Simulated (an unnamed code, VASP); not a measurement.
# Si7Ge17 (generalised stacking fault on (111) (glide set) of a Ge-Si solid solution): VASP beside the unnamed code, part 2 of 2

Aim: how closely do two programs agree when they are given the same cell, functional and k mesh? The cell is taken from a series of runs on this material, whose earlier steps may have relaxed, scaled, displaced or heated it; both programs get it as it stands.

VASP 6.6.1 and the unnamed code.

So far: Set-up; the unnamed code: single point, r2SCAN.

**3. VASP: single point, r2SCAN**

Level of this step: r2SCAN; plane waves and PAW (Ge_d, Si) (VASP).

The same cell, functional, mesh and smearing now go to VASP, with its own data sets.

Lines of VASP's logs that name or quote its potential files are left out.

Input file INCAR:

```
SYSTEM = Si7Ge17
PREC = Accurate
ENCUT = 550
EDIFF = 1E-06
NELM = 120
ISMEAR = 0
SIGMA = 0.05
LREAL = Auto
ALGO = Normal
METAGGA = R2SCAN
LASPH = .TRUE.
NBANDS = 462
LORBIT = 11
LWAVE = .FALSE.
LCHARG = .FALSE.
ISIF = 2
GGA_COMPAT = .FALSE.
EFERMI = MIDGAP
LMIXTAU = .TRUE.
```

Input file POSCAR:

```
Si7Ge17
1.0
    6.8486500000      0.0000000000      0.0000000000
    0.0000000000     11.8622100000      0.0000000000
    2.2828600000      0.0000000000     19.5709100000
Ge Si
51 21
Direct
    0.4915400000      0.1676200000      0.0209000000
    0.4499400000      0.1667700000      0.1449900000
    0.7706800000      0.1668300000      0.1854600000
    0.9519100000      0.9989900000      0.1437300000
    0.2274800000      0.0008700000      0.3104200000
    0.5496000000      0.0008500000      0.3505200000
    0.7701300000      0.5002100000      0.1862700000
    0.7291500000      0.4997600000      0.3085700000
    0.9508300000      0.3344900000      0.1451600000
    0.2711600000      0.3322400000      0.1860000000
    0.5498000000      0.3336500000      0.3501700000
    0.0475200000      0.1662300000      0.3506600000
    0.0068200000      0.1671300000      0.4749800000
    0.6063500000      0.1658500000      0.6801400000
    0.8272600000      0.0005400000      0.5157300000
    0.7839700000      0.0006000000      0.6396800000
    0.0662300000      0.9995400000      0.8044900000
    0.3844200000      0.0019400000      0.8456800000
    0.4928500000      0.8327800000      0.0208000000
    0.7708100000      0.8328300000      0.1860100000
    0.7324500000      0.8321600000      0.3085400000
    0.9964000000      0.6663500000      0.0211200000
    0.9523800000      0.6677200000      0.1441600000
    0.2705600000      0.6677000000      0.1858600000
    0.2316100000      0.6677400000      0.3095600000
    0.5496200000      0.6658600000      0.3507200000
    0.5107700000      0.6672700000      0.4747500000
    0.0471200000      0.5018500000      0.3502500000
    0.0056500000      0.4994700000      0.4745500000
    0.3300800000      0.5001100000      0.5161500000
    0.2839600000      0.5003400000      0.6385900000
    0.6068500000      0.4992900000      0.6811600000
    0.5647900000      0.5013400000      0.8038500000
    0.1065800000      0.3345700000      0.6798400000
    0.0626700000      0.3332900000      0.8046800000
    0.3855400000      0.3333400000      0.8455700000
    0.3423700000      0.3334000000      0.9694700000
    0.8844200000      0.1674300000      0.8461000000
    0.8454500000      0.1666900000      0.9689900000
    0.0488500000      0.8327600000      0.3493900000
    0.0069500000      0.8332200000      0.4745200000
    0.3264600000      0.8328700000      0.5149400000
    0.2848100000      0.8340500000      0.6395900000
    0.6080100000      0.8347300000      0.6802900000
    0.5655600000      0.8329900000      0.8049700000
    0.8270800000      0.6663700000      0.5150500000
    0.7865900000      0.6677400000      0.6396900000
    0.1062700000      0.6659600000      0.6802500000
    0.0659200000      0.6668900000      0.8043500000
    0.3847700000      0.6660700000      0.8457200000
    0.8856800000      0.8336800000      0.8452200000
    0.7287400000      0.1664500000      0.3086200000
    0.9937800000      0.0002100000      0.0209500000
    0.2693100000      0.9999000000      0.1851100000
    0.5076600000      0.0002200000      0.4744500000
    0.4933800000      0.5002100000      0.0206700000
    0.4547100000      0.4997100000      0.1440100000
    0.9933800000      0.3347000000      0.0208400000
    0.2291900000      0.3325600000      0.3095700000
    0.5073300000      0.3338800000      0.4741600000
    0.3279000000      0.1674000000      0.5156900000
    0.2896100000      0.1672700000      0.6398600000
    0.5654800000      0.1651800000      0.8039400000
    0.1045700000      0.9997300000      0.6808700000
    0.3440500000      0.9988300000      0.9689200000
    0.4531000000      0.8325400000      0.1446400000
    0.8281900000      0.3333400000      0.5163200000
    0.7871700000      0.3332200000      0.6392800000
    0.3444000000      0.6656700000      0.9691100000
    0.8832300000      0.4992000000      0.8467000000
    0.8453800000      0.5009900000      0.9697300000
    0.8428900000      0.8337400000      0.9690000000
```

Input file KPOINTS:

```
Automatic mesh
0
Gamma
2 1 1
0 0 0
```

The projector-augmented-wave data sets are Ge_d and Si (PBE family, release 64).

Started as:

```console
$ export OMP_NUM_THREADS=3
$ mpirun -np 1 vasp_std
```

Numbers of over 12 decimals in the logs are rounded to 6 here.

Log:

```text
[banner, memory and clock lines left out]
running    1 mpi-ranks, on    1 nodes
[...]
Offloading initialized ...    1 GPUs detected
[...]
|                                                                             |
|               ----> ADVICE to this user running VASP <----                  |
|                                                                             |
|     You enforced a specific xc type in the INCAR file but a different       |
|     [... a line on the potential file left out ...]
|     I HOPE YOU KNOW WHAT YOU ARE DOING!                                     |
|                                                                             |

 LDA part: xc-table for (None), standard interpolation
 POSCAR, INCAR and KPOINTS ok, starting setup
[...]
entering main loop
       N       E                     dE             d eps       ncg     rms          rms(c)
DAV:   1     0.152629304532E+05    0.15263E+05   -0.30730E+05  1976   0.454E+03
DAV:   2     0.274324427435E+04   -0.12520E+05   -0.12152E+05  1848   0.116E+03
DAV:   3    -0.330386203823E+03   -0.30736E+04   -0.29507E+04  1848   0.323E+02
DAV:   4    -0.915163595760E+03   -0.58478E+03   -0.54241E+03  2114   0.132E+02
[...]
DAV:  16    -0.884333304255E+03   -0.11490E-05   -0.27549E-05  2392   0.293E-02    0.264E-03
DAV:  17    -0.884333311437E+03   -0.71813E-05   -0.51355E-05  1760   0.328E-02    0.363E-03
DAV:  18    -0.884333312395E+03   -0.95787E-06   -0.16852E-06  1232   0.197E-02
   1 F= -.88433331E+03 E0= -.88433331E+03  d E =-.150912E-11
```

OUTCAR, selected parts (step 3):

```text
 POSITION                                       TOTAL-FORCE (eV/Angst)
 -----------------------------------------------------------------------------------
      3.41410      1.98834      0.40903        -0.052205     -0.439027     -1.529294
      3.41247      1.97826      2.83759        -0.132846     -0.488136     -0.032674
      5.70150      1.97897      3.62962         0.019548     -0.079019      0.398145
      6.84741     11.85023      2.81293         0.305279      0.129053     -0.154047
      2.26658      0.01032      6.07520         0.153100     -0.147350     -0.790740
      4.56421      0.01008      6.86000         0.211626      0.103906      0.280036
      5.69958      5.93360      3.64547        -0.310000      0.174849     -0.361273
      5.69812      5.92826      6.03900         0.006700      0.035108      0.149134
      6.84328      3.96779      2.84091         0.053115     -0.121063     -0.576477
      2.28169      3.94110      3.64019         0.175235      0.595811      0.320015
      4.56478      3.95783      6.85315        -0.282921     -0.439400      0.204987
      1.12596      1.97186      6.86274        -0.293529      0.506967     -0.152770
      1.13102      1.98253      9.29579         0.335794      0.331131      0.176535
      5.70534      1.96735     13.31096        -0.141409      0.579196      0.341023
[...]
-----------------------------------------------------------------------------------
    total drift:                                0.042508     -0.012701     -0.020490

  FREE ENERGIE OF THE ION-ELECTRON SYSTEM (eV)
  ---------------------------------------------------
  free  energy   TOTEN  =      -884.3333123946 eV

  energy  without entropy=     -884.3333123946  energy(sigma->0) =     -884.33331239
```

The run ends at a pressure of -0.33 GPa, with forces up to 2.0 eV/Å.

**4. Differences**

Known differences besides the potentials themselves: VASP keeps PBE cores, the unnamed code makes them for the functional; the cutoff is 500 eV in the unnamed code and 550 eV in VASP (PREC = Accurate, projectors in real space). Total energies have different zeros and are not compared.

Compared:

| quantity | unnamed code | VASP | difference |
| --- | --- | --- | --- |
| pressure (GPa) | -0.39 | -0.33 | -0.05 |
| gap on the k mesh (eV) | 0.501 | 0.486 | +0.014 |

Forces on 9 of the 72 atoms, those with the largest forces and the largest differences (eV/Å; atoms numbered as in POSCAR):

| atom | unnamed code x, y, z | VASP x, y, z |
| --- | --- | --- |
| Ge4 | 0.288, 0.128, -0.144 | 0.305, 0.129, -0.154 |
| Ge10 | 0.174, 0.579, 0.309 | 0.175, 0.596, 0.320 |
| Ge22 | -0.125, 0.152, -1.973 | -0.129, 0.151, -1.992 |
| Ge37 | -0.138, 0.335, 1.611 | -0.148, 0.343, 1.624 |
| Ge39 | 0.225, 0.105, 1.905 | 0.229, 0.105, 1.918 |
| Si53 | 0.153, -0.309, -1.938 | 0.157, -0.316, -1.947 |
| Si65 | -0.357, 0.176, 1.728 | -0.365, 0.179, 1.733 |
| Si69 | 0.192, -0.181, 1.651 | 0.197, -0.187, 1.657 |
| Si72 | 0.282, 0.181, 1.655 | 0.286, 0.188, 1.660 |

The forces differ by 7.6 meV/Å r.m.s., which is 1.6 % of the r.m.s. force of 0.473 eV/Å (both taken over all components). A gap on the mesh is an upper bound, since the band edges may lie between its points.

**5. Summary of results**

* r.m.s. force difference (single point, r2SCAN): 1.6 % of the r.m.s. force

What this shows: The r.m.s. force difference is 1.6 % of the r.m.s. force (single point, r2SCAN), within the 3 % picked in this series as the mark of a large difference. Such differences can come from data sets, numerical settings and the points named under the comparisons, not from the functional's error against experiment.

[Lines on the potential files, build, host, timing and source positions are cut from VASP's logs without a mark.]

[Logs are printed without paths, hosts, clocks, repeated set-up lines and the standing remarks that a program may print on its own settings, such as how far it seeks lower states.]

[Hosts, paths, dates, database ids (printed as entryN), source tags and the programs' standing remarks are cut or masked in the printed files.]

[VASP runs that did not converge can be left out without a line of their own.]
